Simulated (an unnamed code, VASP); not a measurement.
**SiGe2: VASP beside the unnamed code**

One calculation is typed for both programs; each brings its own data sets. How far apart do they land? The cell is generated by rule, not measured, and may not be a known phase. The cell is taken from a series of runs on this material, whose earlier steps may have relaxed, scaled, displaced or heated it; both programs get it as it stands.

Program: the unnamed code. Level of theory: plane waves, with VASP 6.6.1 beside it; r2SCAN. Results are calculated unless marked as measured.

The structure was built from a prototype and need not be the compound's stable phase.

## 1. Starting point

Symmetry: R-3m, No. 166, trigonal system. Conventional cell: a = 7.478 Å, b = 7.478 Å, c = 18.318 Å, α = 90.00°, β = 90.00°, γ = 120.00°. Si has 4 Ge at 2.27 to 2.30 Å nearest. Nearest to Si lie 4 Ge at 2.29 to 2.31 Å. Nearest to Ge lie 2 Si at 2.29 to 2.30 Å. Nearest to Ge lie 2 Si at 2.27 to 2.31 Å. Farther neighbours are not listed.

## 2. VASP: single point, r2SCAN

A single point takes one fixed geometry, so differences don't come from the geometry; what else differs is listed under the comparison.

Lines of VASP's logs that name or quote its potential files are left out.

Input file INCAR:

```
SYSTEM = SiGe2
PREC = Accurate
ENCUT = 550
EDIFF = 1E-06
NELM = 120
ISMEAR = 1
SIGMA = 0.2
LREAL = .FALSE.
ALGO = Normal
METAGGA = R2SCAN
LASPH = .TRUE.
NBANDS = 79
LORBIT = 11
LWAVE = .FALSE.
LCHARG = .FALSE.
ISIF = 2
GGA_COMPAT = .FALSE.
LMIXTAU = .TRUE.
KPAR = 2
```

Input file POSCAR:

```
SiGe2
1.0
    5.2880224348      5.2880224348      0.0000000000
    5.2880224348      0.0000000000      5.2880224348
    5.2880224348      0.0000000000     -5.2880224348
Si Ge
4 8
Direct
    0.9948949888      0.5025525056      0.4974474944
    0.0051050112      0.9974474944      0.0025525056
    0.5051050112      0.2474474944      0.7525525056
    0.4948949888      0.7525525056      0.2474474944
    0.2448576175      0.1316329516      0.8683670484
    0.2551423825      0.6183670484      0.3816329516
    0.7529811382      0.1235094309      0.8764905691
    0.7470188618      0.6264905691      0.3735094309
    0.2448576175      0.6235094309      0.8683670484
    0.2551423825      0.1264905691      0.3816329516
    0.7367340968      0.1316329516      0.3764905691
    0.7632659032      0.6183670484      0.8735094309
```

Input file KPOINTS:

```
Automatic mesh
0
Gamma
8 8 8
0 0 0
```

The projector-augmented-wave data sets are Si and Ge_d (PBE family, release 64).

Run with:

```
$ mpirun -np 2 vasp_std
```

Numbers of over 12 decimals in the logs are rounded to 6 here.

Output:

```text
[banner, memory and clock lines left out]
running    2 mpi-ranks, on    1 nodes
 distrk:  each k-point on    1 cores,    2 groups
 distr:  one band on    1 cores,    1 groups

 POSCAR found type information on POSCAR SiGe
 POSCAR found :  2 types and      12 ions
|                                                                             |
|               ----> ADVICE to this user running VASP <----                  |
|                                                                             |
|     You enforced a specific xc type in the INCAR file but a different       |
|     [... a line on the potential file left out ...]
|     I HOPE YOU KNOW WHAT YOU ARE DOING!                                     |
|                                                                             |

 LDA part: xc-table for (None), standard interpolation
 POSCAR, INCAR and KPOINTS ok, starting setup
 FFT: planning ... GRIDC
 FFT: planning ... GRID_SOFT
 FFT: planning ... GRID
 WAVECAR not read
 entering main loop
       N       E                     dE             d eps       ncg     rms          rms(c)
DAV:   1     0.165369502396E+04    0.16537E+04   -0.59371E+04 13238   0.394E+03
DAV:   2     0.208796961125E+03   -0.14449E+04   -0.13822E+04 10270   0.119E+03
DAV:   3    -0.112953204124E+03   -0.32175E+03   -0.30693E+03 10786   0.268E+02
DAV:   4    -0.146400055598E+03   -0.33447E+02   -0.32144E+02 12148   0.933E+01
DAV:   5    -0.147817528561E+03   -0.14175E+01   -0.13996E+01 11466   0.202E+01    0.106E+01
DAV:   6    -0.139706570992E+03    0.81110E+01   -0.24260E+00 11546   0.126E+01    0.632E+00
DAV:   7    -0.128350146549E+03    0.11356E+02   -0.25958E+00 11062   0.791E+00    0.190E+00
DAV:   8    -0.132590322219E+03   -0.42402E+01   -0.20228E+00 11106   0.564E+00    0.713E-01
DAV:   9    -0.133671312546E+03   -0.10810E+01   -0.57549E-01 11383   0.264E+00    0.603E-01
DAV:  10    -0.134084432314E+03   -0.41312E+00   -0.16828E-01 13684   0.238E+00    0.329E-01
DAV:  11    -0.132955110626E+03    0.11293E+01   -0.80817E-01 10735   0.318E+00    0.174E-01
DAV:  12    -0.133657925813E+03   -0.70282E+00   -0.64072E-01 10326   0.243E+00    0.149E-01
DAV:  13    -0.133657110942E+03    0.81487E-03   -0.34017E-02 13114   0.709E-01    0.134E-01
DAV:  14    -0.133658772486E+03   -0.16615E-02   -0.13850E-03 11462   0.324E-01    0.101E-01
[...]
DAV:  19    -0.133667140923E+03   -0.25842E-03   -0.25292E-04 11123   0.815E-02    0.119E-02
DAV:  20    -0.133667088575E+03    0.52348E-04   -0.37507E-05  9125   0.360E-02    0.111E-02
DAV:  21    -0.133667032713E+03    0.55862E-04   -0.81735E-06 11056   0.276E-02    0.131E-02
DAV:  22    -0.133667141271E+03   -0.10856E-03   -0.41298E-05  8736   0.329E-02    0.677E-03
DAV:  23    -0.133667162534E+03   -0.21264E-04   -0.94069E-06  8398   0.164E-02    0.458E-03
DAV:  24    -0.133667173491E+03   -0.10957E-04   -0.58230E-06  8377   0.181E-02    0.416E-03
DAV:  25    -0.133667176344E+03   -0.28526E-05   -0.23371E-06  8457   0.181E-02    0.191E-03
DAV:  26    -0.133667177084E+03   -0.73971E-06   -0.48674E-07  6299   0.131E-02
   1 F= -.13366718E+03 E0= -.13366472E+03  d E =-.735751E-02
```

From OUTCAR (step 2):

```text
ion  position               nearest neighbor table
   1  0.995  0.503  0.497-   8 2.27   6 2.30  10 2.30  12 2.30
   2  0.005  0.997  0.003-   5 2.29   9 2.29  11 2.29   7 2.31
   3  0.505  0.247  0.753-   7 2.27   5 2.30   9 2.30  11 2.30
   4  0.495  0.753  0.247-   6 2.29  10 2.29  12 2.29   8 2.31
   5  0.245  0.132  0.868-   2 2.29   3 2.30
   6  0.255  0.618  0.382-   4 2.29   1 2.30
   7  0.753  0.124  0.876-   3 2.27   2 2.31
   8  0.747  0.626  0.374-   1 2.27   4 2.31
   9  0.245  0.624  0.868-   2 2.29   3 2.30
  10  0.255  0.126  0.382-   4 2.29   1 2.30
  11  0.737  0.132  0.376-   2 2.29   3 2.30
  12  0.763  0.618  0.874-   4 2.29   1 2.30

  LATTYP: Found a face centered cubic cell.
 ALAT       =    10.5760448696

 Subroutine GETGRP returns: Found 12 space group operations
 (whereof  6 operations were pure point group operations)

The static configuration has the point symmetry C_3v.
 The point group associated with its full space group is D_3d.

 Found     65 irreducible k-points:

   k-points           NKPTS =     65   k-points in BZ     NKDIM =     65   number of bands    NBANDS=     79

   dimension x,y,z NGX =    60 NGY =   60 NGZ =   60
   dimension x,y,z NGXF=   120 NGYF=  120 NGZF=  120

   ENCUT  =  550.0 eV  40.42 Ry    6.36 a.u.  14.30 14.30 14.30*2*pi/ulx,y,z

   NELECT =     128.0000    total number of electrons

 k-points in reciprocal lattice and weights: Automatic mesh
   0.00000000  0.00000000  0.00000000       0.002
   0.12500000  0.00000000  0.00000000       0.012
   0.25000000  0.00000000  0.00000000       0.012
   0.37500000  0.00000000  0.00000000       0.012
   0.50000000  0.00000000  0.00000000       0.006
   0.00000000  0.12500000  0.00000000       0.012
  -0.12500000  0.00000000 -0.12500000       0.004
   0.25000000  0.12500000  0.00000000       0.023
   0.25000000  0.00000000  0.12500000       0.012
[...]
-0.37500000 -0.12500000  0.37500000       0.023
  -0.25000000  0.25000000  0.25000000       0.012

 average (electrostatic) potential at core
       1 -89.1463       2 -89.1480       3 -89.1463       4 -89.1480       5 -80.4310
       6 -80.4310       7 -80.4297       8 -80.4297       9 -80.4310      10 -80.4310
      11 -80.4310      12 -80.4310

 E-fermi :   4.1619

 k-point     1 :       0.0000    0.0000    0.0000
  band No.  band energies     occupation
    ...
     58       1.2231      2.00000
     59       2.4476      2.00000
     60       3.4877      2.00002
     61       3.4877      2.00002
     62       3.5572      2.00016
     63       4.3527     -0.03928
     64       5.1209     -0.00000
     65       5.1209     -0.00000
     66       5.1300     -0.00000
     67       5.7527     -0.00000
    ...

 k-point     2 :       0.1250    0.0000    0.0000
  band No.  band energies     occupation
    ...
     58       1.4152      2.00000
     59       2.6314      2.00000
     60       2.9540      2.00000
     61       3.3379      2.00000
     62       3.4475      2.00001
     63       4.6835     -0.00141
     64       4.7043     -0.00085
     65       4.7605     -0.00019
     66       5.1631     -0.00000
     67       5.3456     -0.00000
    ...

 k-point     3 :       0.2500    0.0000    0.0000
  band No.  band energies     occupation
    ...
     60       2.8678      2.00000
     61       2.9245      2.00000
     62       3.9541      2.05748
     63       4.0098      1.95851
     64       4.1325      1.24642
     65       4.3481     -0.03279
     66       4.4462     -0.06194
     67       5.5235     -0.00000
     68       5.5811     -0.00000
     69       5.6016     -0.00000
    ...

  Total       -0.3630649     -0.3630649     -0.3630649      0.0210170     -0.0210170     -0.0210170
  in kB       -1.9669123     -1.9669123     -1.9669123      0.1138601     -0.1138601     -0.1138601
  external PRESSURE =      -1.9669123 kB  Pullay stress =       0.0000000 kB

  energy-cutoff  :      550.00
  volume of cell :      295.74
      direct lattice vectors                 reciprocal lattice vectors
     5.288022435  5.288022435  0.000000000     0.000000000  0.189106611  0.000000000
     5.288022435  0.000000000  5.288022435     0.094553305 -0.094553305  0.094553305
     5.288022435  0.000000000 -5.288022435     0.094553305 -0.094553305 -0.094553305

 POSITION                                       TOTAL-FORCE (eV/Angst)
 -----------------------------------------------------------------------------------
     10.54905      5.26103      0.02700        -0.058475     -0.058475      0.058475
      5.31502      0.02700      5.26103         0.079595      0.079595     -0.079595
      7.95903      2.67101     -2.67101         0.058475      0.058475     -0.058475
      7.90504      2.61702      2.67101        -0.079595     -0.079595      0.079595
      6.58284      1.29481     -3.89587        -0.197304     -0.197304      0.535258
      6.63722      1.34920      1.25186         0.197304      0.197304     -0.535258
      9.26980      3.98178     -3.98178         0.150813      0.150813     -0.150813
      9.23827      3.95025      1.33777        -0.150813     -0.150813      0.150813
      9.18389      1.29481     -1.29481        -0.535258     -0.197304      0.197304
      4.03617      1.34920     -1.34920         0.535258      0.197304     -0.197304
      6.58284      3.89587     -1.29481        -0.197304     -0.535258      0.197304
     11.92524      4.03617     -1.34920         0.197304      0.535258     -0.197304
 -----------------------------------------------------------------------------------
    total drift:                                0.000000      0.000000     -0.000000

  FREE ENERGIE OF THE ION-ELECTRON SYSTEM (eV)
  ---------------------------------------------------
  free  energy   TOTEN  =      -133.6671770837 eV

  energy  without entropy=     -133.6598195731  energy(sigma->0) =     -133.66472458

 total charge
# of ion       s       p       d       tot
------------------------------------------
    1        0.781   0.877   0.000   1.658
    2        0.781   0.877   0.000   1.658
    3        0.781   0.877   0.000   1.658
    4        0.781   0.877   0.000   1.658
    5        1.183   1.117   9.995  12.295
    6        1.183   1.117   9.995  12.295
    7        1.181   1.122   9.995  12.298
    8        1.181   1.122   9.995  12.298
    9        1.183   1.117   9.995  12.295
   10        1.183   1.117   9.995  12.295
   11        1.183   1.117   9.995  12.295
   12        1.183   1.117   9.995  12.295
--------------------------------------------------
tot         12.582  12.451  79.961 104.995

[... 3 further parts left out ...]
```

The run ends at a pressure of -0.20 GPa, with forces up to 0.60 eV/Å.

(Part 1 of 2 ends here.)

[Lines on the potential files, build, host, timing and source positions are cut from VASP's logs without a mark.]

[Logs are printed without paths, hosts, clocks, repeated set-up lines and the standing remarks that a program may print on its own settings, such as how far it seeks lower states.]

[Hosts, paths, dates, database ids (printed as entryN), source tags and the programs' standing remarks are cut or masked in the printed files.]

[VASP runs that did not converge can be left out without a line of their own.]
